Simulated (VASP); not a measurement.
# Ga2SnSe (P3m1) in VASP: further runs

One crystal, Ga2SnSe, is run at these levels: PBE; tasks: relaxation of cell and atoms.

Program: VASP 6.6.1. These are calculated values, not measurements. Logs are shortened: lines on timing, memory, paths and dates and some standing lists are left out, and cuts for length are marked.

**1. The structure**

The structure is trigonal, space group P3m1 (No. 156). Conventional cell: a = 4.390 Å, b = 4.390 Å, c = 6.963 Å, α = 90.00°, β = 90.00°, γ = 120.00°. Ga (site symmetry 3m) is surrounded by 1 Sn at 2.69 Å and 3 Se at 2.72 Å. Ga (site symmetry 3m) has 1 Se at 2.59 Å and 3 Sn at 2.63 Å as nearest neighbours. Sn (site symmetry 3m) is surrounded by 4 Ga at 2.63 to 2.69 Å. Se (site symmetry 3m) is surrounded by 4 Ga at 2.59 to 2.72 Å.

The cell was built by a generator and needn't be a form met in nature.

**2. Relaxation of cell and atoms, PBE**

File INCAR:

```
SYSTEM = Ga2SnSe
  ALGO = Normal
  EDIFF = 1E-6
  EDIFFG = -0.01
  ENCUT = 520
  GGA = PE
  IBRION = 2
  ISIF = 3
  ISMEAR = 0
  KPAR = 4
  LASPH = .TRUE.
  LCHARG = .FALSE.
  LREAL = .FALSE.
  LWAVE = .FALSE.
  NELM = 120
  NSW = 90
  PREC = Accurate
  SIGMA = 0.1
```

File KPOINTS:

```
k-points
0
G
  10 10 6
  0 0 0
```

File POSCAR:

```
Ga2SnSe
1.0
    4.3900642900      0.0000000000      0.0000000000
   -2.1950321500      3.8019072000      0.0000000000
    0.0000000000      0.0000000000      6.9630000000
Ga Sn Se
2 1 1
Direct
    0.0000000000      0.0000000000      0.0040212600
    0.3333333300      0.6666666700      0.4915984500
    0.0000000000      0.0000000000      0.3903489900
    0.3333333300      0.6666666700      0.8639954000
```

Potentials or basis: VASP PAW PBE potentials, release 64 (Ga_d, Sn_d, Se).

On the command line:

```
$ cat potpaw_PBE.64/Ga_d/POTCAR potpaw_PBE.64/Sn_d/POTCAR potpaw_PBE.64/Se/POTCAR > POTCAR
$ mpirun -np 4 vasp_std > vasp.out
```

OUTCAR:

```text
SYSTEM = Ga2SnSe
   EDIFF = 1E-6
   EDIFFG = -0.01
   ENCUT = 520
   GGA = PE
   IBRION = 2
   ISIF = 3
   ISMEAR = 0
   LASPH = .TRUE.
   LREAL = .FALSE.
   NELM = 120
   NSW = 90
   PREC = Accurate

 ion  position               nearest neighbor table
   1  0.000  0.000  0.004-   3 2.69   4 2.72   4 2.72   4 2.72
   2  0.333  0.667  0.492-   4 2.59   3 2.63   3 2.63   3 2.63
   3  0.000  0.000  0.390-   2 2.63   2 2.63   2 2.63   1 2.69
   4  0.333  0.667  0.864-   2 2.59   1 2.72   1 2.72   1 2.72

  LATTYP: Found a hexagonal cell.
 ALAT       =     4.3900642900
 C/A-ratio  =     1.5860815560

  Lattice vectors:

 A1 = (   4.3900642900,   0.0000000000,   0.0000000000)
 A2 = (  -2.1950321500,   3.8019072000,   0.0000000000)
 A3 = (   0.0000000000,   0.0000000000,   6.9630000000)

Analysis of symmetry for initial positions (statically):
=====================================================================
 Subroutine PRICEL returns:
 Original cell was already a primitive cell.

 Routine SETGRP: Setting up the symmetry group for a
 hexagonal supercell.

 Subroutine GETGRP returns: Found  6 space group operations
 (whereof  6 operations were pure point group operations)
 out of a pool of 24 trial point group operations.

The static configuration has the point symmetry C_3v.

Analysis of symmetry for dynamics (positions and initial velocities):
=====================================================================
 Subroutine PRICEL returns:
 Original cell was already a primitive cell.

 Routine SETGRP: Setting up the symmetry group for a
 hexagonal supercell.

 Subroutine GETGRP returns: Found  6 space group operations
 (whereof  6 operations were pure point group operations)
 out of a pool of 24 trial point group operations.

The dynamic configuration has the point symmetry C_3v.

 Subroutine INISYM returns: Found  6 space group operations
 (whereof  6 operations are pure point group operations),
 and found     1 'primitive' translations

----------------------------------------------------------------------------------------

                                     Primitive cell

  volume of cell :     116.2168

  direct lattice vectors                    reciprocal lattice vectors
     4.390064290  0.000000000  0.000000000     0.227787097  0.131512942  0.000000000
    -2.195032150  3.801907200  0.000000000     0.000000000  0.263025883  0.000000000
     0.000000000  0.000000000  6.963000000     0.000000000  0.000000000  0.143616257

  length of vectors
     4.390064290  4.390064293  6.963000000     0.263025884  0.263025883  0.143616257

  position of ions in fractional coordinates (direct lattice)
     0.000000000  0.000000000  0.004021260
     0.333333330  0.666666670  0.491598450
     0.000000000  0.000000000  0.390348990
     0.333333330  0.666666670  0.863995400

  ion indices of the primitive-cell ions
   primitive index   ion index
                 1           1
                 2           2
                 3           3
                 4           4

----------------------------------------------------------------------------------------

 KPOINTS: k-points

Automatic generation of k-mesh.
 Grid dimensions read from file:
 generate k-points for:   10   10    6

 Generating k-lattice:

  Cartesian coordinates                     Fractional coordinates (reciprocal lattice)
     0.022778710  0.013151294  0.000000000     0.100000000  0.000000000  0.000000000
     0.000000000  0.026302588  0.000000000     0.000000000  0.100000000  0.000000000
     0.000000000  0.000000000  0.023936043     0.000000000  0.000000000  0.166666667

  Length of vectors
     0.026302588  0.026302588  0.023936043

  Shift w.r.t. Gamma in fractional coordinates (k-lattice)
     0.000000000  0.000000000  0.000000000

 Subroutine IBZKPT returns following result:
 ===========================================

 Found     72 irreducible k-points:

 Following reciprocal coordinates:
            Coordinates               Weight
  0.000000  0.000000  0.000000      1.000000
  0.100000  0.000000  0.000000      6.000000
  0.200000  0.000000  0.000000      6.000000
  0.300000  0.000000  0.000000      6.000000
  0.400000 -0.000000  0.000000      6.000000
  0.500000  0.000000  0.000000      3.000000
[... 16 lines left out ...]
  0.000000  0.400000  0.166667      6.000000
  0.500000  0.000000  0.166667      6.000000
 [... further k-points ...]
   k-points           NKPTS =     72   k-points in BZ     NKDIM =     72   number of bands    NBANDS=     27
   number of dos      NEDOS =    301   number of ions     NIONS =      4
   total plane-waves  NPLWV =  69984
   dimension x,y,z NGX =    36 NGY =   36 NGZ =   54
   dimension x,y,z NGXF=    72 NGYF=   72 NGZF=  108
   ions per type =               2   1   1
   NGX,Y,Z   is equivalent  to a cutoff of  13.63, 13.63, 12.89 a.u.
   NGXF,Y,Z  is equivalent  to a cutoff of  27.27, 27.27, 25.79 a.u.
 SYSTEM =  Ga2SnSe
   PREC   = accura    normal or accurate (medium, high low for compatibility)
   ISTART =      0    job   : 0-new  1-cont  2-samecut
   ICHARG =      2    charge: 1-file 2-atom 10-const
   ISPIN  =      1    spin polarized calculation?
   LNONCOLLINEAR =      F non collinear calculations
   LSORBIT =      F    spin-orbit coupling
   LASPH  =      T    aspherical Exc in radial PAW
   ENCUT  =  520.0 eV  38.22 Ry    6.18 a.u.   8.16  8.16 12.95*2*pi/ulx,y,z
   NELM   =    120;   NELMIN=  2; NELMDL= -5     # of ELM steps
   EDIFF  = 0.1E-05   stopping-criterion for ELM
   LREAL  =      F    real-space projection
   EDIFFG = -.1E-01   stopping-criterion for IOM
   NSW    =     90    number of steps for IOM
   IBRION =      2    ionic relax: 0-MD 1-quasi-New 2-CG
   NFREE  =      1    steps in history (QN), initial steepest desc. (CG)
   ISIF   =      3    stress and relaxation
   ISYM   =      2    0-nonsym 1-usesym 2-fastsym
   POTIM  = 0.5000    time-step for ionic-motion
   TEBEG  =    0.0;   TEEND  =   0.0 temperature during run
   PSTRESS=    0.0 pullay stress
   NELECT =      46.0000    total number of electrons
   NUPDOWN=      -1.0000    fix difference up-down
   EMIN   =  10.00;   EMAX   =-10.00  energy-range for DOS
   EFERMI =   0.00;   METHOD = LEGACY
   ISMEAR =     0;   SIGMA  =   0.10  broadening in eV -4-tet -1-fermi 0-gaus
   EFERMI_NEDOS =   21; number of points for ismear=-14 and -15
   IALGO  =     38    algorithm
   IMIX   =      4    mixing-type and parameters
     AMIX     =   0.40;   BMIX     =  1.00
     AMIX_MAG =   1.60;   BMIX_MAG =  1.00
  volume/ion in A,a.u.               =      29.05       196.07
  Fermi-wavevector in a.u.,A,eV,Ry     =   1.202000  2.271451 19.657756  1.444804
  Thomas-Fermi vector in A             =   2.337794
   LORBIT       =      0    0 simple, 1 ext, 2 COOP (PROOUT), +10 PAW based schemes
   GGA     = PE    functional components
   LHFCALC =     F    Hartree Fock is set to
   AEXX    =    0.0000 exact exchange contribution
   IVDW    =     0    specifies the selected vdW correction
   LEPSILON=     F    determine dielectric tensor
   LRPA    =     F    only Hartree local field effects (RPA)
 conjugate gradient relaxation of ions
 non-spin polarized calculation
 Gauss-broadening in eV      SIGMA  =   0.10
  energy-cutoff  :      520.00
  volume of cell :      116.22
 maximum number of plane-waves:      3170
 NGX is ok and might be reduce to    36
   NGX = 17   NGY = 17   NGZ = 25

--------------------------------------- Ionic step        1  -------------------------------------------

 number of electron      45.9999991 magnetization

 Free energy of the ion-electron system (eV)
  ---------------------------------------------------
  ext. energy  EPLUGINS =         0.00000000
  ---------------------------------------------------
  free energy    TOTEN  =       -13.75292583 eV

  energy without entropy =      -13.74653583  energy(sigma->0) =      -13.74973083

------------------------ aborting loop because EDIFF is reached ----------------------------------------

  FORCE on cell =-STRESS in cart. coord.  units (eV):
  Direction    XX          YY          ZZ          XY          YZ          ZX
  --------------------------------------------------------------------------------------
  -------------------------------------------------------------------------------------
  Total       -0.0534639     -0.0534639      0.0596431      0.0000000      0.0000000      0.0000000
  in kB       -0.7370599     -0.7370599      0.8222466      0.0000000      0.0000000      0.0000000
  external PRESSURE =      -0.2172910 kB  Pullay stress =       0.0000000 kB
[... 213 lines left out ...]
  energy  without entropy=      -13.7497825704  energy(sigma->0) =      -13.75298491

--------------------------------------- Ionic step        7  -------------------------------------------

 number of electron      45.9999987 magnetization

 Free energy of the ion-electron system (eV)
  ---------------------------------------------------
  ext. energy  EPLUGINS =         0.00000000
  ---------------------------------------------------
  free energy    TOTEN  =       -13.75621693 eV

  energy without entropy =      -13.74981760  energy(sigma->0) =      -13.75301727

 E-fermi :   3.6414     XC(G=0):  -8.8104

 val. band max:        3.6022489935   @ k =   0.0000   0.1000   0.3333
 cond. band min:       3.6527945524   @ k =   0.1000   0.1000   0.1667
 fundamental gap:      0.0505455589
 Fermi energy:         3.6413721627

 k-point     1 :       0.0000    0.0000    0.0000
  band No.  band energies     occupation
      1     -17.4457      2.00000
      2     -17.3975      2.00000
      3     -17.3975      2.00000
      4     -17.3545      2.00000
      5     -17.3545      2.00000
      6     -11.8299      2.00000
[... 709 lines left out ...]
     26       6.7254      0.00000
     27       7.4064      0.00000

 [... further k-points ...]

------------------------ aborting loop because EDIFF is reached ----------------------------------------

  FORCE on cell =-STRESS in cart. coord.  units (eV):
  Direction    XX          YY          ZZ          XY          YZ          ZX
  --------------------------------------------------------------------------------------
  -------------------------------------------------------------------------------------
  Total        0.0285316      0.0285316      0.0205110     -0.0000000     -0.0000000     -0.0000000
  in kB        0.3935388      0.3935388      0.2829093     -0.0000000     -0.0000000     -0.0000000
  external PRESSURE =       0.3566623 kB  Pullay stress =       0.0000000 kB
[... 19 lines left out ...]
  FREE ENERGIE OF THE ION-ELECTRON SYSTEM (eV)
  ---------------------------------------------------
  free  energy   TOTEN  =       -13.7562169333 eV

  energy  without entropy=      -13.7498175976  energy(sigma->0) =      -13.75301727

 reached required accuracy - stopping structural energy minimisation
```

It took 1.7 min on 4 MPI ranks of Intel Xeon 6975P-C (Granite Rapids), shared host; peak memory 0.42 GiB.

Results:

| Quantity | Value |
| --- | --- |
| Free energy | -13.7562 eV |
| Relaxed volume | 29.04 Å³/atom |
| Relaxed cell | a = 4.398 Å, b = 4.398 Å, c = 6.935 Å, α = 90.00°, β = 90.00°, γ = 120.00° |
| Space group after relaxing (to 0.05 Å) | P3m1 (No. 156) |
| Energy gained by relaxing | 0.8 meV/atom |
| Ionic steps | 7 |
| Pressure after relaxing | 0.0 GPa |
| Largest force after relaxing | 0.007 eV/Å |
| Band gap on the k mesh | none (metal or under the smearing width) |

Forces in eV/Å, atoms in the order of the input:
```
Ga   0.000  0.000  0.003
Ga   0.000  0.000  0.005
Sn   0.000  0.000 -0.001
Se   0.000  0.000 -0.007
```

Step by step:
| step | energy change (eV) | largest force (eV/Å) | pressure (GPa) | volume (Å³) |
| --- | --- | --- | --- | --- |
| 1 | 0.0000 | 0.1313 | -0.02 | 116.22 |
| 2 | -0.0012 | 0.0859 | 0.01 | 116.15 |
| 3 | -0.0015 | 0.0670 | 0.03 | 116.10 |
| 4 | -0.0025 | 0.0392 | 0.02 | 116.16 |
| 5 | -0.0033 | 0.0204 | 0.02 | 116.26 |
| 6 | -0.0033 | 0.0207 | -0.02 | 116.26 |
| 7 | -0.0033 | 0.0073 | 0.04 | 116.16 |

Final structure:
```
Ga Sn Se
1.0
     4.39769    0.00000    0.00000
    -2.19884    3.80851    0.00000
     0.00000    0.00000    6.93538
Ga Sn Se
2 1 1
Direct
  0.00000 0.00000 0.00525
  0.33333 0.66667 0.48684
  0.00000 0.00000 0.39402
  0.33333 0.66667 0.86384
```

**3. Relaxation of cell and atoms, PBE**

Edit INCAR of step 2 so:

```diff
@@ -2,4 +2,4 @@
   ALGO = Normal
-  EDIFF = 1E-6
-  EDIFFG = -0.01
+  EDIFF = 1E-7
+  EDIFFG = -0.005
   ENCUT = 520
@@ -15,3 +15,4 @@
   NELM = 120
-  NSW = 90
+  NSW = 60
+  POTIM = 0.3
   PREC = Accurate
```

KPOINTS is that of step 2.

File POSCAR:

```
Ga2SnSe                                 
1.0
    4.3976894106     -0.0000000000     -0.0000000000
   -2.1988447103      3.8085107481      0.0000000000
   -0.0000000000      0.0000000000      6.9353761975
  Ga              Sn              Se            
     2     1     1
Direct
     0.0000000000000000    1.0000000000000000    0.0052547897762916
     0.3333333300000021    0.6666666699999979    0.4868433569160906
     0.0000000000000000    1.0000000000000000    0.3940248929313211
     0.3333333300000021    0.6666666699999979    0.8638410603762964
```

Potentials or basis: VASP PAW PBE potentials, release 64 (Ga_d, Sn_d, Se).

On the command line:

```
$ cat potpaw_PBE.64/Ga_d/POTCAR potpaw_PBE.64/Sn_d/POTCAR potpaw_PBE.64/Se/POTCAR > POTCAR
$ mpirun -np 4 vasp_std > vasp.out
```

Run time: 57 s. Hardware: 4 MPI ranks of Intel Xeon 6975P-C (Granite Rapids), shared host; peak memory 0.42 GiB.

It converged, with:

```yaml
Free_energy: -13.7562 eV
Relaxed_volume: 29.06 Å³/atom
Relaxed_cell: a = 4.399 Å, b = 4.399 Å, c = 6.937 Å, α = 90.00°, β = 90.00°, γ = 120.00°
Space_group_after_relaxing_to_0.05_Å: P3m1 (No. 156)
Energy_gained_by_relaxing: 0.0 meV/atom
Ionic_steps: 3
Pressure_after_relaxing: 0.0 GPa
Largest_force_after_relaxing: 0.004 eV/Å
Band_gap_on_the_k_mesh: none (metal or under the smearing width)
```

Forces in eV/Å, atoms in the order of the input:
```
Ga   0.000  0.000  0.000
Ga   0.000  0.000  0.002
Sn   0.000  0.000  0.002
Se   0.000  0.000 -0.004
```

Final structure:
```
CELL_PARAMETERS angstrom
4.39901 0.00000 0.00000
-2.19950 3.80965 0.00000
0.00000 0.00000 6.93680
ATOMIC_POSITIONS crystal
Ga 0.00000 0.00000 0.00527
Ga 0.33333 0.66667 0.48689
Sn 0.00000 0.00000 0.39402
Se 0.33333 0.66667 0.86378
```

Levels at points of the mesh, in eV from the Fermi level:
```csv
k point,band 21,band 22,band 23,band 24,band 25,band 26
"(0.00, 0.00, 0.00)",-2.04,-0.54,0.60,0.60,1.08,2.58
"(0.50, 0.00, 0.00)",-3.42,-2.34,-0.74,0.32,1.99,3.14
"(0.00, 0.00, 0.50)",-2.64,-0.39,0.38,0.38,1.40,2.98
"(0.50, 0.00, 0.50)",-2.84,-1.79,-1.06,0.55,1.00,2.38
```
